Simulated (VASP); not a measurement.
Cd (hcp) is relaxed at rising pressure, each step from the one before. Symmetry mostly holds the structure type, and other phases were not tried. The mesh follows the cell, and a change of mesh leaves a small step in the series.

Input:

```cif
data_Cd2
_chemical_formula_sum 'Cd2'
_space_group_name_H-M_alt 'P63/mmc'
_space_group_IT_number 194
_space_group_name_Hall '-P 6c 2c'
_cell_length_a 3.00762
_cell_length_b 3.00762
_cell_length_c 5.93379
_cell_angle_alpha 90.000
_cell_angle_beta 90.000
_cell_angle_gamma 120.000
loop_
_atom_site_label
_atom_site_type_symbol
_atom_site_symmetry_multiplicity
_atom_site_Wyckoff_symbol
_atom_site_fract_x
_atom_site_fract_y
_atom_site_fract_z
_atom_site_occupancy
Cd1 Cd 2 c 0.33333 0.66667 0.25000 1
```

All values below come from PBE GGA, VASP's PBE PAW potentials (set 64) (plane waves; VASP). Run with 500 eV cut-off, 14×14×6 Γ-centred mesh, first-order Methfessel-Paxton smearing of 0.10 eV, potentials Cd.

```json
[
 {"P (GPa)": "0", "V (Å³/atom)": "23.24", "H − H(0) (eV/atom)": "0.000", "space group": "P6_3/mmc", "gap on the mesh (eV)": "0.00", "k-mesh": "14×14×6"},
 {"P (GPa)": "5", "V (Å³/atom)": "?", "H − H(0) (eV/atom)": "?", "space group": "P6_3/mmc", "gap on the mesh (eV)": "0.00", "k-mesh": "14×14×7"},
 {"P (GPa)": "10", "V (Å³/atom)": "19.54", "H − H(0) (eV/atom)": "1.302", "space group": "P6_3/mmc", "gap on the mesh (eV)": "0.00", "k-mesh": "14×14×7"},
 {"P (GPa)": "20", "V (Å³/atom)": "?", "H − H(0) (eV/atom)": "?", "space group": "P6_3/mmc", "gap on the mesh (eV)": "0.00", "k-mesh": "14×14×8"},
 {"P (GPa)": "30", "V (Å³/atom)": "16.86", "H − H(0) (eV/atom)": "3.559", "space group": "P6_3/mmc", "gap on the mesh (eV)": "0.00", "k-mesh": "15×15×8"},
 {"P (GPa)": "45", "V (Å³/atom)": "15.76", "H − H(0) (eV/atom)": "5.084", "space group": "P6_3/mmc", "gap on the mesh (eV)": "0.00", "k-mesh": "15×15×8"}
]
```

Question: Fill in the missing entries.

Answer: 
- 5, V (Å³/atom): 20.79
- 5, H − H(0) (eV/atom): 0.674
- 20, V (Å³/atom): 17.99
- 20, H − H(0) (eV/atom): 2.468

Pressures at which the relaxation failed are left out.

The compound is Cd in the hcp structure.
